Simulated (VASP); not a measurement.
HfTeSe:

```xyz
3
Lattice="5.0586 0.0000 0.0000 -2.5293 4.3809 0.0000 0.0000 0.0000 3.8586" Properties=species:S:1:pos:R:3 pbc="T T T"
Hf    0.0000    0.0000    0.0000
Te    2.5293    1.4603    1.9293
Se    0.0000    2.9206    1.9293
```

The cell was built by a generator and needn't be a form met in nature.

```yaml
Program: VASP 6.6.1
Task: relaxation of cell and atoms
Functional: PBE
Potentials_or_basis: VASP PAW PBE potentials, release 64 (Hf_pv, Te, Se)
Cutoff: 520 eV
k_mesh: 4 × 4 × 4
Occupations: gaussian, width 0.15 eV
Spin: no spin polarisation
```

At the start: pressure -8.8 GPa; volume 28.50 Å³/atom.

Q: How do energy, volume and symmetry change on relaxing?

A: Over 9 steps the energy falls by 337.8 meV/atom and the volume is 23.02 Å³/atom (-19.2 %); space group P-6m2 (No. 187, to 0.05 Å).

The path:
| step | energy change (eV) | largest force (eV/Å) | pressure (GPa) | volume (Å³) |
| --- | --- | --- | --- | --- |
| 1 | 0.0000 | 0.0000 | -8.76 | 85.51 |
| 2 | -0.8705 | 0.0000 | 2.84 | 67.40 |
| 3 | -0.8719 | 0.0000 | 3.17 | 67.06 |
| 4 | -0.9324 | 0.0000 | 2.18 | 67.62 |
| 5 | -1.0025 | 0.0000 | 2.14 | 67.45 |
| 6 | -1.0026 | 0.0000 | 2.15 | 67.44 |
| 7 | -1.0027 | 0.0000 | 2.16 | 67.44 |
| 8 | -1.0087 | 0.0000 | -1.17 | 70.16 |
| 9 | -1.0134 | 0.0000 | -0.03 | 69.05 |

Final structure:
```
CELL_PARAMETERS angstrom
4.97802 0.00000 0.00000
-2.48901 4.31109 0.00000
0.00000 0.00000 3.21765
ATOMIC_POSITIONS crystal
Hf 0.00000 0.00000 0.00000
Te 0.66667 0.33333 0.50000
Se 0.33333 0.66667 0.50000
```

Caveat: the k mesh is coarse (spacing up to 0.41 Å⁻¹), so the values aren't converged; the volume moved by over 15 % at a fixed basis, so the end points are rough.

The PBE cell relaxation behind this (3 atoms in its input) needed 20 s on 2 MPI ranks of AMD EPYC 9R45 (Zen 5). The command was `mpirun -np 2 vasp_std > vasp.out`. The host was shared with other jobs.
